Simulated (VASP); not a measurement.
## Band-edge properties of SnGe2

Wanted: where the band edges of SnGe2 lie, how heavy the carriers are and how strain moves the gap. The cell is generated by rule, not measured, and may not be a known phase.

Main program and level: VASP 6.6.1; PBEsol; plane waves and PAW (Sn_d, Ge_d), in the first sound run; inputs show where later runs differ.

This is a report of a sequence of runs, with most program output left out.

The structure was built from a prototype and need not be the compound's stable phase.

**1. Set-up**

The structure is cubic, space group Fm-3m (No. 225). Conventional cell: a = 6.232 Å, b = 6.232 Å, c = 6.232 Å, α = 90.00°, β = 90.00°, γ = 90.00°. Sn has 8 Ge at 2.70 Å nearest. Nearest to Ge lie 4 Sn at 2.70 Å. Farther neighbours are not listed.

**2. Relaxation of the atoms**

The cell is kept as given; the atoms are relaxed first, so that no residual force shifts the band edges.

The input, INCAR:

```
SYSTEM = SnGe2
PREC = Accurate
ENCUT = 410
EDIFF = 1E-06
NELM = 100
ISMEAR = 0
SIGMA = 0.02
LREAL = .FALSE.
ALGO = Normal
GGA = PS
NBANDS = 27
LORBIT = 11
LWAVE = .FALSE.
LCHARG = .FALSE.
KPAR = 4
IBRION = 2
NSW = 40
ISIF = 2
EDIFFG = -0.005
```

The input, POSCAR:

```
SnGe2
1.0
    0.0000000000      3.1160700000      3.1160700000
    3.1160700000      0.0000000000      3.1160700000
    3.1160700000      3.1160700000      0.0000000000
Sn Ge
1 2
Direct
    0.0000000000      0.0000000000      0.0000000000
    0.2500000000      0.2500000000      0.2500000000
    0.7500000000      0.7500000000      0.7500000000
```

The input, KPOINTS:

```
Automatic mesh
0
Gamma
8 8 8
0 0 0
```

Potentials, in the order of the species: Sn_d and Ge_d (PBE family, release 64).

Launch:

```
mpirun -np 4 vasp_std
```

Elapsed: 6 s, on 4 MPI ranks of Intel Xeon 6975P-C (Granite Rapids), shared host; peak memory 0.66 GiB.

The PAW data sets were made with PBE, which is usual practice but a small mismatch for other functionals. The run keeps the 48 symmetry operations of its start, so it cannot find a distortion of lower symmetry.

The forces vanish from the start, and no atom moves.

Numbers from this step:

```
SCF cycles              : 11
electrons               : 42
bands                   : 27
irreducible k-points    : 29
symmetry operations     : 48
free energy (TOTEN)     : -12.45 eV
energy at zero smearing : -12.44 eV
Fermi energy            : 8.154 eV
pressure                : 16.75 GPa
metallic                : yes
```

**3. Bands on a dense mesh**

A dense even mesh and a path are solved together, since either alone can miss a band edge.

INCAR, as its differences from that of step 2:

```diff
@@ -10,3 +10,3 @@
 GGA = PS
-NBANDS = 27
+NBANDS = 34
 LORBIT = 11
@@ -15,5 +15,2 @@
 KPAR = 4
-IBRION = 2
-NSW = 40
 ISIF = 2
-EDIFFG = -0.005
```

POSCAR is that of step 2.

The input, KPOINTS:

```
Automatic mesh
0
Gamma
12 12 12
0 0 0
```

The input, KPOINTS_OPT:

```
Line mode
24
Line-mode
Reciprocal
  0.00000000   0.00000000   0.00000000 GAMMA
  0.50000000   0.00000000   0.50000000 X

  0.50000000   0.00000000   0.50000000 X
  0.50000000   0.25000000   0.75000000 W

  0.50000000   0.25000000   0.75000000 W
  0.37500000   0.37500000   0.75000000 K

  0.37500000   0.37500000   0.75000000 K
  0.00000000   0.00000000   0.00000000 GAMMA

  0.00000000   0.00000000   0.00000000 GAMMA
  0.50000000   0.50000000   0.50000000 L

  0.50000000   0.50000000   0.50000000 L
  0.62500000   0.25000000   0.62500000 U

  0.62500000   0.25000000   0.62500000 U
  0.50000000   0.25000000   0.75000000 W

  0.50000000   0.25000000   0.75000000 W
  0.50000000   0.50000000   0.50000000 L

  0.50000000   0.50000000   0.50000000 L
  0.37500000   0.37500000   0.75000000 K

  0.62500000   0.25000000   0.62500000 U
  0.50000000   0.00000000   0.50000000 X
```

Launch:

```
mpirun -np 4 vasp_std
```

Run time: 36 s. Hardware: 4 MPI ranks; peak memory 1.1 GiB; 2.4 min of CPU time.

This step gave:

* bands: 34
* irreducible k-points: 72
* free energy (TOTEN): -12.43 eV
* energy at zero smearing: -12.43 eV
* Fermi energy: 8.142 eV
* pressure: 17.16 GPa

The electronic bands at the labelled points (eV, zero at the Fermi level; # counts the bands kept):

```csv
point,#2,#3,#4,#5,#6,#7,#8,#9
Γ,-1.65,-1.65,-1.65,-0.92,-0.92,-0.92,-0.41,3.23
0.48 of the way,-5.26,-4.04,-4.04,0.11,1.28,1.90,1.90,3.41
X,-7.30,-5.16,-5.16,-1.18,4.19,4.19,5.51,6.12
0.48 of the way,-8.21,-5.49,-3.81,-0.30,1.93,4.33,5.09,5.28
W,-9.26,-5.81,-1.17,-1.17,1.49,2.66,4.70,4.81
0.52 of the way,-8.55,-5.44,-2.78,0.39,1.01,3.65,3.69,4.91
K,-8.30,-4.67,-3.96,0.81,1.68,2.35,4.89,4.92
0.48 of the way,-6.05,-2.58,-2.04,-1.55,-0.52,2.10,2.61,2.84
Γ,-1.65,-1.65,-1.65,-0.92,-0.92,-0.92,-0.41,3.23
0.48 of the way,-3.85,-2.61,-2.61,-0.63,-0.36,-0.36,2.81,3.31
L,-4.31,-3.08,-3.08,-0.79,-0.79,-0.66,5.26,5.82
0.48 of the way,-6.43,-3.84,-2.95,-0.59,0.45,2.09,3.15,5.27
U,-8.30,-4.67,-3.96,0.81,1.68,2.35,4.89,4.92
0.48 of the way,-8.55,-5.44,-2.78,0.39,1.01,3.65,3.69,4.91
W,-9.26,-5.81,-1.17,-1.17,1.49,2.66,4.70,4.81
0.48 of the way,-7.03,-4.65,-1.73,-1.55,1.72,2.71,2.79,3.96
L,-4.31,-3.08,-3.08,-0.79,-0.79,-0.66,5.26,5.82
0.52 of the way,-6.66,-3.93,-3.05,-0.39,0.62,2.38,2.93,5.18
K,-8.30,-4.67,-3.96,0.81,1.68,2.35,4.89,4.92
jump to U,-8.30,-4.67,-3.96,0.81,1.68,2.35,4.89,4.92
0.48 of the way,-7.92,-5.02,-4.63,-0.60,3.10,3.49,5.35,6.18
X,-7.30,-5.16,-5.16,-1.18,4.19,4.19,5.51,6.12
```

Of the projections kept (Sn, Ge), the largest for each band there; the rest of the weight can lie on other orbitals:

```csv
point,#2,#3,#4,#5,#6,#7,#8,#9
Γ,Ge 0.84,Ge 0.84,Ge 0.84,Sn 0.69,Sn 0.69,Sn 0.69,Sn 0.70,Ge 0.96
X,Ge 0.93,Ge 0.57,Ge 0.57,Sn 0.53,Ge 0.87,Ge 0.87,Ge 1.00,Sn 0.60
W,Sn 0.78,Ge 0.61,Ge 0.74,Ge 0.74,Ge 0.56,Sn 0.71,Ge 0.85,Ge 1.00
K,Ge 0.61,Ge 0.57,Ge 0.74,Ge 0.53,Ge 0.70,Ge 0.88,Sn 0.55,Ge 0.95
Γ,Ge 0.84,Ge 0.84,Ge 0.84,Sn 0.69,Sn 0.69,Sn 0.69,Sn 0.70,Ge 0.96
L,Ge 0.56,Sn 0.50,Sn 0.50,Ge 0.84,Ge 0.84,Ge 0.92,Ge 0.74,Ge 0.55
```

At 17.2 GPa the cell is away from the equilibrium volume of this level: left free, it would expand.

**4. Bands with spin-orbit coupling**

This step: PBEsol, spin-orbit coupling; plane waves and PAW (Sn_d, Ge_d); invented cell (VASP 6.6.1).

Spin-orbit coupling can split and shift the band edges, more so for heavy elements, so the bands are solved again with spinors.

INCAR, as its differences from that of step 3:

```diff
@@ -10,3 +10,8 @@
 GGA = PS
-NBANDS = 34
+LNONCOLLINEAR = .TRUE.
+MAGMOM = 0 0 0 0 0 0 0 0 0
+NBANDS = 54
+GGA_COMPAT = .FALSE.
+LASPH = .TRUE.
+LSORBIT = .TRUE.
 LORBIT = 11
```

POSCAR is that of step 3.

The input, KPOINTS:

```
Automatic mesh
0
Gamma
8 8 8
0 0 0
```

KPOINTS_OPT, as its differences from that of step 3:

```diff
@@ -1,3 +1,3 @@
 Line mode
-24
+16
 Line-mode
```

Launch:

```
mpirun -np 4 vasp_ncl
```

Elapsed: 1.7 min, on 4 MPI ranks; peak memory 1.5 GiB; 6.8 min of CPU time.

LASPH is switched on together with spin-orbit coupling, so the change from the scalar run holds both.

This step gave:

* SCF cycles: 12
* bands: 54
* irreducible k-points: 29
* free energy (TOTEN): -12.51 eV
* energy at zero smearing: -12.51 eV
* Fermi energy: 8.150 eV
* pressure: 16.82 GPa

The spin moment in the PAW sphere vanishes on all atoms.

On-site spin-orbit energy by atom:

```csv
atom,on-site spin-orbit energy (eV)
Sn1,-0.102
Ge2,-0.018
Ge3,-0.018
```

Electronic bands along the path, in eV, zero at the Fermi level; # counts the bands kept:

```csv
point,#9,#10,#11,#12,#13,#14,#15,#16
Γ,-1.32,-1.32,-0.75,-0.75,-0.75,-0.75,-0.43,-0.43
0.47 of the way,0.15,0.15,1.14,1.14,1.68,1.68,1.92,1.92
X,-1.19,-1.19,4.04,4.04,4.29,4.29,5.48,5.48
0.47 of the way,-0.35,-0.35,1.97,1.97,4.30,4.30,5.12,5.12
W,-1.16,-1.16,1.47,1.47,2.64,2.64,4.67,4.67
0.53 of the way,0.39,0.39,0.99,0.99,3.57,3.57,3.72,3.72
K,0.79,0.79,1.65,1.65,2.33,2.33,4.82,4.82
0.53 of the way,-1.78,-1.78,-0.77,-0.77,1.99,1.99,2.28,2.28
Γ,-1.32,-1.32,-0.75,-0.75,-0.75,-0.75,-0.43,-0.43
0.47 of the way,-0.67,-0.67,-0.46,-0.46,-0.28,-0.28,2.78,2.78
L,-0.85,-0.85,-0.76,-0.76,-0.69,-0.69,5.24,5.24
0.47 of the way,-0.67,-0.67,0.38,0.38,1.98,1.98,3.18,3.18
U,0.79,0.79,1.65,1.65,2.33,2.33,4.82,4.82
0.53 of the way,0.19,0.19,1.04,1.04,3.50,3.50,3.80,3.80
W,-1.16,-1.16,1.47,1.47,2.64,2.64,4.67,4.67
0.53 of the way,-1.61,-1.61,1.28,1.28,2.30,2.30,3.02,3.02
L,-0.85,-0.85,-0.76,-0.76,-0.69,-0.69,5.24,5.24
0.53 of the way,-0.36,-0.36,0.65,0.65,2.42,2.42,2.86,2.86
K,0.79,0.79,1.65,1.65,2.33,2.33,4.82,4.82
jump to U,0.79,0.79,1.65,1.65,2.33,2.33,4.82,4.82
0.47 of the way,-0.59,-0.59,3.01,3.01,3.46,3.46,5.31,5.31
X,-1.19,-1.19,4.04,4.04,4.29,4.29,5.48,5.48
```

Of the projections kept (Sn, Ge), the largest for each band there; the rest of the weight can lie on other orbitals:

```csv
point,#9,#10,#11,#12,#13,#14,#15,#16
Γ,Sn 0.70,Sn 0.70,Sn 0.69,Sn 0.69,Sn 0.69,Sn 0.69,Sn 0.70,Sn 0.70
X,Sn 0.53,Sn 0.53,Ge 0.87,Ge 0.87,Ge 0.87,Ge 0.87,Ge 1.00,Ge 1.00
W,Ge 0.74,Ge 0.74,Ge 0.56,Ge 0.56,Sn 0.71,Sn 0.71,Ge 0.85,Ge 0.85
K,Ge 0.53,Ge 0.53,Ge 0.71,Ge 0.71,Ge 0.87,Ge 0.87,Ge 0.66,Ge 0.66
Γ,Sn 0.70,Sn 0.70,Sn 0.69,Sn 0.69,Sn 0.69,Sn 0.69,Sn 0.70,Sn 0.70
L,Ge 0.84,Ge 0.84,Ge 0.84,Ge 0.84,Ge 0.92,Ge 0.92,Ge 0.74,Ge 0.74
```

**5. Orbitals for bands with HSE06, ENCUT 410**

This step: PBE; plane waves and PAW (Sn_d, Ge_d); invented cell (VASP 6.6.1).

The hybrid starts from PBE orbitals, which saves many expensive cycles.

The input, INCAR:

```
SYSTEM = SnGe2
PREC = Accurate
ENCUT = 410
EDIFF = 1E-05
NELM = 100
ISMEAR = 0
SIGMA = 0.02
LREAL = .FALSE.
ALGO = Normal
GGA = PE
NBANDS = 27
LORBIT = 11
LWAVE = .TRUE.
LCHARG = .FALSE.
KPAR = 4
```

POSCAR is that of step 4.

The input, KPOINTS:

```
Automatic mesh
0
Gamma
4 4 4
0 0 0
```

Launch:

```
mpirun -np 4 vasp_std
```

The job ended after 2.8 s (4 MPI ranks; peak memory 0.61 GiB).

The k-mesh is coarse for a metal.

This step gave:

```
SCF cycles              : 11
bands                   : 27
irreducible k-points    : 8
free energy (TOTEN)     : -10.79 eV
energy at zero smearing : -10.79 eV
Fermi energy            : 8.342 eV
pressure                : 21.66 GPa
```

The run ends at a pressure of 21.66 GPa.

**6. Bands with HSE06, ENCUT 410**

This step: HSE06; plane waves and PAW (Sn_d, Ge_d); invented cell (VASP 6.6.1).

A quarter of screened exact exchange corrects much of the semilocal gap error; its cost forces a coarser mesh.

The input, INCAR:

```
SYSTEM = SnGe2
PREC = Accurate
ENCUT = 410
EDIFF = 1E-06
NELM = 100
ISMEAR = 0
SIGMA = 0.02
LREAL = .FALSE.
ALGO = Normal
LHFCALC = .TRUE.
AEXX = 0.25
GGA = PE
HFSCREEN = 0.2
LASPH = .TRUE.
NBANDS = 27
PRECFOCK = Fast
LORBIT = 11
LWAVE = .FALSE.
LCHARG = .FALSE.
KPAR = 4
ISIF = 2
```

POSCAR is that of step 5.

KPOINTS is that of step 5.

KPOINTS_OPT, as its differences from that of step 4:

```diff
@@ -1,3 +1,3 @@
 Line mode
-16
+8
 Line-mode
```

The WAVECAR or CHGCAR of an earlier step is read.

Launch:

```
mpirun -np 4 vasp_std
```

Wall time 2.3 min (4 MPI ranks).

The run ended with an error.

VASP's message: “internal error in CHECK_GEN_LAYOUT: G-vectors changed at ik:16 old: 1144 new: 1143”. No number of this run is used.

**7. Orbitals for bands with HSE06, ENCUT 417**

Against the failed run before it, this one has the cutoff, the threshold and the exact exchange changed.

This step: PBE; plane waves and PAW (Sn_d, Ge_d); invented cell (VASP 6.6.1).

The input, INCAR:

```
SYSTEM = SnGe2
PREC = Accurate
ENCUT = 417
EDIFF = 1E-05
NELM = 100
ISMEAR = 0
SIGMA = 0.02
LREAL = .FALSE.
ALGO = Normal
GGA = PE
NBANDS = 27
LORBIT = 11
LWAVE = .TRUE.
LCHARG = .FALSE.
KPAR = 4
```

POSCAR is that of step 6.

KPOINTS is that of step 6.

Launch:

```
mpirun -np 4 vasp_std
```

Run time: 3 s. Hardware: 4 MPI ranks; peak memory 0.63 GiB.

This step gave:

```
pressure : 21.67 GPa
```

The run ends at a pressure of 21.67 GPa.

**8. Bands with HSE06, ENCUT 417**

This step: HSE06; plane waves and PAW (Sn_d, Ge_d); invented cell (VASP 6.6.1).

The input, INCAR:

```
SYSTEM = SnGe2
PREC = Accurate
ENCUT = 417
EDIFF = 1E-06
NELM = 100
ISMEAR = 0
SIGMA = 0.02
LREAL = .FALSE.
ALGO = Normal
LHFCALC = .TRUE.
AEXX = 0.25
GGA = PE
HFSCREEN = 0.2
LASPH = .TRUE.
NBANDS = 27
PRECFOCK = Fast
LORBIT = 11
LWAVE = .FALSE.
LCHARG = .FALSE.
KPAR = 4
ISIF = 2
```

POSCAR is that of step 7.

KPOINTS is that of step 7.

KPOINTS_OPT is that of step 6.

The WAVECAR or CHGCAR of an earlier step is read.

Launch:

```
mpirun -np 4 vasp_std
```

Run time: 2.3 min. Hardware: 4 MPI ranks.

The run ended with an error.

VASP's message: “internal error in CHECK_GEN_LAYOUT: G-vectors changed at ik:14 old: 1168 new: 1167”. No number of this run is used.

**9. Results**

```
gap, PBEsol                  : none
gap with spin-orbit coupling : none
```

**Reading.** At this level the bands overlap or touch. Masses were not obtained, since there is no gap at this level. The strain response was not obtained, since there is no gap at this level.

[Lines on the potential files, build, host, timing and source positions are cut from VASP's logs without a mark.]

[Logs are printed without paths, hosts, clocks, repeated set-up lines and the standing remarks that a program may print on its own settings, such as how far it seeks lower states.]

[Hosts, paths, dates, database ids (printed as entryN), source tags and the programs' standing remarks are cut or masked in the printed files.]

[In band tables of VASP the shares of atoms and orbitals are scaled to a sum of 1 inside the atoms' spheres.]
